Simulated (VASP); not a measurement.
Input:

```yaml
crystal:
  lattice:
    - [-2.97730, 2.98911, 3.13405]
    - [2.97730, -2.98911, 3.13405]
    - [2.97730, 2.98911, -3.13405]
  atoms:
    - { symbol: Cs, position: [0.00000, 0.00000, 0.00000] }
```

Level of theory: PBE GGA, VASP's PBE PAW potentials (set 64) (plane waves; VASP). Numerical set-up: 400 eV cut-off, 8×8×8 Γ-centred mesh, first-order Methfessel-Paxton smearing of 0.10 eV, potentials Cs_sv.

Q: What does the run give for the energy per atom (σ→0)?

A: 
```
Item                                   Value
---------------------  ---------------------
energy per atom (σ→0)  -81.3 kJ/mol of atoms
```

The absolute energy has meaning only against runs of the same code, potentials and settings.

The compound is Cs in the bcc structure. The cell was not relaxed at this level, and the lattice is strained from cubic to orthorhombic (Immm).
